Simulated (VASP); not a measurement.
# Ge13H7 in VASP: a series of runs, part 2 of 2

VASP 6.6.1.

## Step 4: Single point, PBE

Input file INCAR:

```
  PREC = Accurate
  ENCUT = 520
  EDIFF = 1E-7
  ISMEAR = -1
  SIGMA = 0.1034
  LREAL = Auto
  LASPH = True
  NELM = 100
  ALGO = Normal
  ISIF = 2
  LWAVE = False
  LCHARG = True
  GGA = PE
  LELF = True
  LVHAR = True
  ISYM = 0
  NBANDS = 110
```

Input file KPOINTS:

```
Automatic mesh
0
Gamma
  1 1 1
  0.25 0.25 0.25
```

Input file POSCAR:

```
Ge13H7
1.0
    6.8906340000      0.2594100000      0.1123140000
    0.2594100000      7.1389950000      0.0092880000
    0.1123140000      0.0092880000      7.2079550000
H Ge
7 13
Direct
    0.2061375084      0.4858982874      0.9835728509
    0.4014446557     -0.0343058941      0.2749621464
    0.9024289305      0.9764608597     -0.0416972319
    0.5516061220     -0.0510329819      0.0697737298
    0.4206218522      0.7519433073      0.7604408224
    0.2773977575      0.0780358478      0.5368992386
    0.9171092885      0.9360315051      0.0516197627
    0.0713598643      0.3211407702      0.9684737950
    0.4384604240      0.1549659118      0.9867691228
    0.0614646701      0.2759451413      0.5721862413
    0.9290311282      0.4838579011      0.2927323666
    0.5524194139      0.7716072245      0.3580708922
    0.8205094088      0.8088200160      0.7222872487
    0.6919264040      0.5149465995      0.9942046189
    0.2288645468      0.9016656121      0.1033539523
    0.6931794643      0.2587413032      0.3736482889
    0.9323436974      0.9933668404      0.4029731538
    0.4780990439      0.3030616076      0.6829269811
    0.3696304155      0.4242788176      0.2041145690
    0.2691768343      0.8173323283      0.6265538964
```

Potentials or basis: VASP PAW PBE potentials, release 64 (H, Ge_d).

Run with:

```console
cat potpaw_PBE.64/H/POTCAR potpaw_PBE.64/Ge_d/POTCAR > POTCAR
mpirun -np 1 vasp_std > vasp.out
```

OUTCAR:

```text
PREC = Accurate
   ENCUT = 520
   EDIFF = 1E-7
   ISMEAR = -1
   LREAL = Auto
   LASPH = True
   NELM = 100
   ISIF = 2
   GGA = PE
   ISYM = 0

 ion  position               nearest neighbor table
   1  0.206  0.486  0.984-   8 1.56
   2  0.401  0.966  0.275-  12 1.79  15 1.83
   3  0.902  0.976  0.958-   7 0.74
   4  0.552  0.949  0.070-   9 1.73
   5  0.421  0.752  0.760-  20 1.49
   6  0.277  0.078  0.537-
   7  0.917  0.936  0.052-   3 0.74
   8  0.071  0.321  0.968-   1 1.56   9 2.72  11 2.74  19 2.85  14 2.87  10 2.88
   9  0.438  0.155  0.987-   4 1.73  18 2.45  19 2.49  15 2.52   8 2.72
  10  0.061  0.276  0.572-  17 2.59  11 2.65   8 2.88
  11  0.929  0.484  0.293-  16 2.43  10 2.65   8 2.74  14 2.74
  12  0.552  0.772  0.358-   2 1.79  20 2.71
  13  0.821  0.809  0.722-  17 2.77
  14  0.692  0.515  0.994-  11 2.74  19 2.76   8 2.87
  15  0.229  0.902  0.103-   2 1.83   9 2.52
  16  0.693  0.259  0.374-  11 2.43  17 2.43  18 2.64  19 2.77
  17  0.932  0.993  0.403-  16 2.43  10 2.59  13 2.77
  18  0.478  0.303  0.683-   9 2.45  16 2.64
  19  0.370  0.424  0.204-   9 2.49  14 2.76  16 2.77   8 2.85
  20  0.269  0.817  0.627-   5 1.49  12 2.71

[... 163 lines left out ...]

 k-point     1 :       0.2500    0.2500    0.2500
  band No.  band energies     occupation
      1     -21.4679      2.00000
      2     -21.4554      2.00000
      3     -21.4183      2.00000
      4     -21.3700      2.00000
      5     -21.3652      2.00000
      6     -21.0925      2.00000
[... 98 lines left out ...]
    105       6.4589      0.00000
    106       6.8706      0.00000
 [bands above 106 left out]

------------------------ aborting loop because EDIFF is reached ----------------------------------------

  FORCE on cell =-STRESS in cart. coord.  units (eV):
  Direction    XX          YY          ZZ          XY          YZ          ZX
  --------------------------------------------------------------------------------------
  -------------------------------------------------------------------------------------
  Total        1.2616736      2.6624179      0.2883663      0.6228570      1.8981942      4.2892233
  in kB        5.7102394     12.0499023      1.3051239      2.8190035      8.5910834     19.4127003
  external PRESSURE =       6.3550885 kB  Pullay stress =       0.0000000 kB

 VOLUME and BASIS-vectors are now :
 -----------------------------------------------------------------------------
  energy-cutoff  :      520.00
  volume of cell :      354.00
      direct lattice vectors                 reciprocal lattice vectors
     6.890634000  0.259410000  0.112314000     0.145360072 -0.005279018 -0.002258191
     0.259410000  7.138995000  0.009288000    -0.005279018  0.140267691 -0.000098488
     0.112314000  0.009288000  7.207955000    -0.002258191 -0.000098488  0.138770919

 POSITION                                       TOTAL-FORCE (eV/Angst)
 -----------------------------------------------------------------------------------
      1.65693      3.53143      7.11721         0.421187      0.980079     -0.285795
      3.04760      7.00078      2.03597        -0.394397      0.043062      0.311973
      6.57924      7.21395      7.01783        -0.373232      0.540021     -1.357832
      4.05492      6.91841      0.57369         0.341068      0.355760     -0.743614
      3.17882      5.48430      5.53545         1.074272      0.019000      1.692118
      1.99199      0.63404      3.90183         0.039727      0.028467      0.752795
[... 12 lines left out ...]
      2.67998      3.12671      1.51670         0.637342      0.772432      0.818006
      2.13719      5.91058      4.55400        -0.988296      0.456274     -1.266406
 -----------------------------------------------------------------------------------
    total drift:                               -0.003520      0.001031     -0.002488

  FREE ENERGIE OF THE ION-ELECTRON SYSTEM (eV)
  ---------------------------------------------------
  free  energy   TOTEN  =       -71.5051861409 eV

  energy  without entropy=      -71.2884606166  energy(sigma->0) =      -71.39682338
```

stdout:

```text
POSCAR found type information on POSCAR H Ge
 POSCAR found :  2 types and      20 ions
 scaLAPACK will be used
 LDA part: xc-table for (Slater+PW92), standard interpolation
 POSCAR, INCAR and KPOINTS ok, starting setup
 FFT: planning ... GRIDC
 FFT: planning ... GRID_SOFT
 FFT: planning ... GRID
 WAVECAR not read
 entering main loop
```

It took 55 s on 1 thread of AMD EPYC 9R45 (Zen 5), shared host; peak memory 0.35 GiB.

What came out:

```yaml
Free_energy: -71.5052 eV
Pressure: 0.6 GPa
Largest_force: 2.004 eV/Å
Band_gap_on_the_k_mesh: zero (an odd number of electrons rules out a gap without spin polarisation)
```

Forces in eV/Å, atoms in the order of the input:
```
H    0.421  0.980 -0.286
H   -0.394  0.043  0.312
H   -0.373  0.540 -1.358
H    0.341  0.356 -0.744
H    1.074  0.019  1.692
H    0.040  0.028  0.753
H   -0.025 -0.335  1.279
Ge  -1.112 -0.639 -0.553
Ge   0.920 -1.240 -0.094
Ge   0.973  0.102  0.821
Ge  -0.120  0.475 -0.083
Ge  -0.052 -0.710 -0.346
Ge   0.018 -0.091 -0.061
Ge   0.245  0.169 -0.195
Ge  -0.237 -0.643  1.004
Ge  -0.993 -0.121 -0.643
Ge  -0.042 -0.957 -0.818
Ge  -0.333  0.796 -0.231
Ge   0.637  0.772  0.818
Ge  -0.988  0.456 -1.266
```

Stress tensor (GPa, compression positive):
```
0.57 0.28 1.94
0.28 1.20 0.86
1.94 0.86 0.13
```

Levels at points of the mesh, in eV from the Fermi level:
| k point | band 91 | band 92 | band 93 | band 94 | band 95 | band 96 | band 97 | band 98 |
| --- | --- | --- | --- | --- | --- | --- | --- | --- |
| (0.25, 0.25, 0.25) | -1.09 | -0.90 | -0.82 | -0.37 | 0.01 | 0.33 | 0.48 | 0.75 |

Caveat: the k points lie up to 0.91 Å⁻¹ apart, too coarse for converged energies and pressures of a metal; the atoms stand as in a frame of molecular dynamics.

## Step 5: Single point, PBE

Input file INCAR:

```
SYSTEM = Ge13H7
PREC     = Accurate       ! precision mode
ENCUT    = 520            ! plane-wave cutoff, eV
EDIFF    = 1E-7           ! SCF threshold, eV
ISMEAR   = -1             ! smearing method
SIGMA    = 0.1034         ! smearing width, eV
LREAL    = Auto         
LASPH    = .TRUE.         ! aspherical terms in the spheres
NELM     = 60             ! most SCF steps
ALGO     = Normal         ! electronic algorithm
ISIF     = 2              ! what is computed and relaxed
LWAVE    = .FALSE.        ! write WAVECAR
LCHARG   = .TRUE.         ! write CHGCAR
GGA      = PE             ! functional
LELF     = .TRUE.         ! ELF
LVHAR    = .TRUE.       
ISYM     = 0            
NBANDS   = 110            ! bands
```

KPOINTS is that of step 4.

Input file POSCAR:

```
Ge13H7
1.0
    6.8906340000      0.2594100000      0.1123140000
    0.2594100000      7.1389950000      0.0092880000
    0.1123140000      0.0092880000      7.2079550000
H Ge
7 13
Direct
    0.1771755103      0.5276498791      0.9686748735
    0.4291311838     -0.0325591726      0.1911983315
    0.8792547808      1.0995945252      0.1012812018
    0.5815711901     -0.0946174115     -0.0940088805
    0.2456350970      0.9099592126      0.8444800278
    0.3242878553      0.1075428605      0.6058940540
    0.8363160399      1.1196929580     -0.0014182536
    0.0888818716      0.3051442500      0.9470153659
    0.4611246184      0.1349574560      0.9930081091
    0.0780372457      0.2950110988      0.5942720594
    0.9583103356      0.4619692831      0.2983756922
    0.5408147297      0.7587980482      0.3642095738
    0.8202601621      0.8044599676      0.7144298870
    0.6801705761      0.5288008033      0.9689556636
    0.2316530932      0.8636153468      0.1271779381
    0.6520943185      0.2771616911      0.3412237453
    0.9654882948      0.9589338753      0.3904543757
    0.4619778519      0.3084958296      0.6877842759
    0.3946867487      0.4259217770      0.2030441632
    0.2717494540      0.8052633676      0.6081308007
```

Potentials or basis: VASP PAW PBE potentials, release 64 (H, Ge_d).

Run with:

```console
cat potpaw_PBE.64/H/POTCAR potpaw_PBE.64/Ge_d/POTCAR > POTCAR
mpirun -np 1 vasp_std > vasp.out
```

OUTCAR:

```text
SYSTEM = Ge13H7
   PREC = Accurate
   ENCUT = 520
   EDIFF = 1E-7
   ISMEAR = -1
   LREAL = Auto
   LASPH = .TRUE.
   NELM = 60
   ISIF = 2
   GGA = PE
   ISYM = 0

 ion  position               nearest neighbor table
   1  0.177  0.528  0.969-   8 1.75
   2  0.429  0.967  0.191-  15 1.68   9 1.88
   3  0.879  0.100  0.101-   7 0.81
   4  0.582  0.905  0.906-   9 1.88
   5  0.246  0.910  0.844-  20 1.86
   6  0.324  0.108  0.606-  18 1.89
   7  0.836  0.120  0.999-   3 0.81
   8  0.089  0.305  0.947-   1 1.75  10 2.55   9 2.79  11 2.86
   9  0.461  0.135  0.993-   2 1.88   4 1.88  18 2.52  19 2.58  15 2.75   8 2.79
  10  0.078  0.295  0.594-   8 2.55  11 2.57  18 2.76
  11  0.958  0.462  0.298-  10 2.57  16 2.58   8 2.86
  12  0.541  0.759  0.364-  20 2.52  15 2.83  19 2.91
  13  0.820  0.804  0.714-  17 2.77  14 2.88
  14  0.680  0.529  0.969-  19 2.69  13 2.88
  15  0.232  0.864  0.127-   2 1.68  17 2.65   9 2.75  12 2.83
  16  0.652  0.277  0.341-  19 2.26  11 2.58  18 2.79
  17  0.965  0.959  0.390-  15 2.65  13 2.77  20 2.83
  18  0.462  0.308  0.688-   6 1.89   9 2.52  10 2.76  16 2.79
[... 168 lines left out ...]
  band No.  band energies     occupation
      1     -21.3813      2.00000
      2     -21.3682      2.00000
      3     -21.3488      2.00000
      4     -21.3060      2.00000
      5     -21.2969      2.00000
      6     -21.1889      2.00000
[... 98 lines left out ...]
    105       6.4124      0.00000
    106       6.7833      0.00000
 [bands above 106 left out]

------------------------ aborting loop because EDIFF is reached ----------------------------------------

  FORCE on cell =-STRESS in cart. coord.  units (eV):
  Direction    XX          YY          ZZ          XY          YZ          ZX
  --------------------------------------------------------------------------------------
  -------------------------------------------------------------------------------------
  Total       -2.2881637     -4.4599795     -1.9956534      0.0697101      0.8895514      3.4739018
  in kB      -10.3560561    -20.1855299     -9.0321766      0.3155028      4.0260423     15.7226169
  external PRESSURE =     -13.1912542 kB  Pullay stress =       0.0000000 kB

 VOLUME and BASIS-vectors are now :
 -----------------------------------------------------------------------------
  energy-cutoff  :      520.00
  volume of cell :      354.00
      direct lattice vectors                 reciprocal lattice vectors
     6.890634000  0.259410000  0.112314000     0.145360072 -0.005279018 -0.002258191
     0.259410000  7.138995000  0.009288000    -0.005279018  0.140267691 -0.000098488
     0.112314000  0.009288000  7.207955000    -0.002258191 -0.000098488  0.138770919

 POSITION                                       TOTAL-FORCE (eV/Angst)
 -----------------------------------------------------------------------------------
      1.46653      3.82185      7.00697        -0.131842     -0.687548     -0.277674
      3.22942      7.01965      1.43533         0.366182      0.415170      0.472451
      6.09583      0.94003      0.82971        -0.416698     -0.189841     -0.490487
      4.34401      6.62280      6.60407         0.303435      0.188101      0.049866
      2.02348      6.56776      6.12301         0.464977     -0.487022     -0.356762
      2.33050      0.85750      4.40468        -0.227354      0.117816     -0.093979
[... 12 lines left out ...]
      2.85294      3.14493      1.51182        -2.172772      1.811675     -1.196486
      2.14972      5.82491      4.42138        -1.033592      0.882878      0.964788
 -----------------------------------------------------------------------------------
    total drift:                                0.001991      0.001406      0.005104

  FREE ENERGIE OF THE ION-ELECTRON SYSTEM (eV)
  ---------------------------------------------------
  free  energy   TOTEN  =       -71.9435219453 eV

  energy  without entropy=      -71.6650004500  energy(sigma->0) =      -71.80426120
```

Wall time 55 s (1 thread of AMD EPYC 9R45 (Zen 5), shared host); peak memory 0.35 GiB.

What came out:

- Free energy: -71.9435 eV
- Pressure: -1.3 GPa
- Largest force: 3.404 eV/Å
- Band gap on the k mesh: zero (an odd number of electrons rules out a gap without spin polarisation)

Forces on the atoms (eV/Å):
```
H   -0.132 -0.688 -0.278
H    0.366  0.415  0.472
H   -0.417 -0.190 -0.490
H    0.303  0.188  0.050
H    0.465 -0.487 -0.357
H   -0.227  0.118 -0.094
H   -0.018 -0.285  0.449
Ge   0.752  1.700  0.588
Ge   0.232 -0.636 -0.785
Ge   0.212 -0.588 -0.300
Ge  -0.520 -0.264 -0.164
Ge   0.605 -0.598 -0.062
Ge  -0.520 -0.189  0.014
Ge   0.441  0.102 -0.075
Ge  -0.572 -0.965 -0.373
Ge   2.648 -1.377  1.637
Ge  -0.193  0.682  0.380
Ge  -0.219  0.368 -0.381
Ge  -2.173  1.812 -1.196
Ge  -1.034  0.883  0.965
```

Levels at points of the mesh, in eV from the Fermi level:
```csv
k point,band 91,band 92,band 93,band 94,band 95,band 96,band 97,band 98,band 99,band 100
"(0.25, 0.25, 0.25)",-1.08,-0.79,-0.65,-0.18,-0.04,0.29,0.67,0.91,1.14,1.57
```

Caveat: the k points lie up to 0.91 Å⁻¹ apart, too coarse for converged energies and pressures of a metal; the atoms stand as in a frame of molecular dynamics.

## Step 6: Single point, PBE

Input file INCAR:

```
SYSTEM = Ge13H7
PREC = Accurate
ENCUT = 520
EDIFF = 1E-6
ISMEAR = -1
SIGMA = 0.1034
LREAL = Auto
LASPH = .True.
NELM = 100
ALGO = Normal
ISIF = 2
LWAVE = .False.
LCHARG = .False.
GGA = PE
NBANDS = 110
ISYM = 0
```

KPOINTS is that of step 5.

Input file POSCAR:

```
Ge13H7
1.0
    6.8906340000      0.2594100000      0.1123140000
    0.2594100000      7.1389950000      0.0092880000
    0.1123140000      0.0092880000      7.2079550000
H Ge
7 13
Direct
    0.2598663367      0.4607800660      0.8722530381
    0.3436967455     -0.0674124726      0.2993036403
    0.8623323663      1.0539322946      0.1631114622
    0.5632518076     -0.1290868442     -0.0301265900
    0.3665741122      0.6909538183      0.8015886637
    0.1506779661     -0.0062663864      0.6828520651
    0.9095778766      1.0532593329      0.0632312490
    0.1060525703      0.3009735053      0.9573162388
    0.4930165348      0.1189883240      0.9771243269
    0.0764993166      0.3239271190      0.5903562690
    0.9803739838      0.4416464278      0.3177804612
    0.5343456351      0.7544218482      0.3543923948
    0.8176421141      0.8263638369      0.7348363130
    0.6708093015      0.5473897349      0.9346230059
    0.2347663275      0.8023896166      0.1254097535
    0.6650834910      0.2822382629      0.3274271806
    0.9940517699      0.9505427934      0.3909109349
    0.4611482373      0.3247042533      0.6827621349
    0.3943870041      0.4644838617      0.1917636406
    0.2922675637      0.7883536657      0.6054041725
```

Potentials or basis: VASP PAW PBE potentials, release 64 (H, Ge_d).

Run with:

```console
cat potpaw_PBE.64/H/POTCAR potpaw_PBE.64/Ge_d/POTCAR > POTCAR
mpirun -np 1 vasp_std > vasp.out
```

Wall time 50 s (1 thread of AMD EPYC 9R45 (Zen 5), shared host); peak memory 0.35 GiB.

The run converged. Its results:

- Free energy: -71.2833 eV
- Pressure: -0.2 GPa
- Largest force: 2.906 eV/Å
- Band gap on the k mesh: zero (an odd number of electrons rules out a gap without spin polarisation)

Forces in eV/Å, atoms in the order of the input:
```
H   -0.234 -0.207  0.125
H    0.345  0.321 -0.072
H   -0.343 -0.053  0.018
H    0.053  0.241 -0.229
H   -0.431  0.561 -0.247
H    1.017 -0.327 -0.254
H    0.125  0.030 -0.534
Ge   0.224  0.689 -0.049
Ge  -0.019 -0.913  0.373
Ge   1.134 -1.246  2.368
Ge  -1.074  0.666 -2.132
Ge   0.931  0.025  0.192
Ge  -0.713  0.215 -0.048
Ge   0.436 -0.689 -0.817
Ge  -0.117  0.507 -0.932
Ge   0.534 -0.340  0.472
Ge  -0.321 -0.209  0.887
Ge   0.176  0.338 -0.261
Ge  -0.710  0.294 -0.439
Ge  -1.013  0.098  1.578
```

Stress tensor (GPa, compression positive):
```
-1.84 -0.10  2.49
-0.10 -0.60  0.02
 2.49  0.02  1.70
```

Levels at points of the mesh, in eV from the Fermi level:
```tsv
k point	band 92	band 93	band 94	band 95	band 96	band 97	band 98	band 99
(0.25, 0.25, 0.25)	-0.90	-0.45	-0.14	-0.07	0.31	0.63	0.86	1.08
```

Caveat: the k points lie up to 0.91 Å⁻¹ apart, too coarse for converged energies and pressures of a metal; the atoms stand as in a frame of molecular dynamics.

## Step 7: The runs side by side

```csv
cell,smearing,gap on the mesh (eV),pressure (GPa),largest force (eV/Å)
"as given, atomic positions A",fermi-dirac 0.1861 eV,none,-0.5,1.99
"as given, atomic positions B",fermi-dirac 0.1861 eV,none,0.0,2.88
"as given, atomic positions C",fermi-dirac 0.1034 eV,none,0.6,2.00
"as given, atomic positions D",fermi-dirac 0.1034 eV,none,-1.3,3.40
"as given, atomic positions E",fermi-dirac 0.1034 eV,none,-0.2,2.91
```

Alike in all rows: task single point; level PBE; potentials or basis VASP PAW PBE potentials, release 64 (H, Ge_d); no spin polarisation; k mesh 1 × 1 × 1, shifted; cutoff (eV) 520.

Caveats: all runs use coarse meshes; the atoms stand as in a frame of molecular dynamics.

Total energies depend on the potentials used, so only differences within one code and one set of settings carry meaning.
